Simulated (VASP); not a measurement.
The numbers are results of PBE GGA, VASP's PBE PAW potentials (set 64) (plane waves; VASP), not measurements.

Input for VASP

**POSCAR**
```
InN
3.5881880
  0.0000000000   0.7071067625   0.7071067625
  0.7071067625   0.0000000000   0.7071067625
  0.7071067625   0.7071067625   0.0000000000
In N
1 1
direct
  0.0000000000   0.0000000000   0.0000000000
  0.2500000000   0.2500000000   0.2500000000
```

INCAR:
```
NELM = 100   # most electronic steps
LCHARG = .False.
ALGO = Normal   # blocked Davidson
EDIFF = 1E-6   # SCF stop (eV)
LREAL = .False.   # projection in real space or not
SIGMA = 0.05   # width (eV)
SYSTEM = InN
ISMEAR = 0
ENCUT = 400   # plane-wave cut-off (eV)
LWAVE = .False.
PREC = Accurate
LMAXMIX = 4
GGA = PE   # PBE
ISIF = 2   # forces and stress, cell fixed
LASPH = .True.   # aspherical one-centre terms
```

File KPOINTS:
```
Automatic mesh
0
Gamma
11 11 11
0 0 0
```

POTCAR, in this order: In_d N (PBE.64 set). Program: vasp_std.

At this cut-off the stress carries a Pulay error, which pulls relaxed volumes low. Gaps are read on the run's mesh, which can miss a band edge. Unless said otherwise, spin-orbit coupling is left out, though it shifts the bands of the heavy elements here.

**Question.** What does the run give for the energy per atom (σ→0), pressure, band gap (on the k-mesh)?

**Answer.** 
```json
{
  "energy per atom (σ→0)": "-5.344 eV/atom",
  "band gap (on the k-mesh)": "none (metal, semimetal or under 0.01 eV)",
  "pressure": "-3.76 GPa"
}
```

### OSZICAR
```
...
DAV:   7    -0.107029351366E+02    0.41432E-01   -0.56724E-01  1542   0.958E+00    0.218E+00
DAV:   8    -0.106908367713E+02    0.12098E-01   -0.98503E-02  1696   0.302E+00    0.554E-01
DAV:   9    -0.106874422900E+02    0.33945E-02   -0.86868E-03  2227   0.179E+00    0.226E-01
DAV:  10    -0.106879448682E+02   -0.50258E-03   -0.16148E-03  1541   0.356E-01    0.831E-02
DAV:  11    -0.106879896961E+02   -0.44828E-04   -0.63320E-05  1861   0.728E-02    0.189E-02
DAV:  12    -0.106879896455E+02    0.50544E-07   -0.25836E-05  1716   0.549E-02    0.129E-02
DAV:  13    -0.106879886977E+02    0.94777E-06   -0.37723E-06  1787   0.348E-02
   1 F= -.10687989E+02 E0= -.10687951E+02  d E =-.762009E-04
```

The structure comes from a computed database's InN entry; how it stands against other phases isn't given here. The cell was not relaxed at this level. The run is one of a series of settings (KPOINTS 11×11×11 Γ-centred mesh against the base run), some of them coarse on purpose.
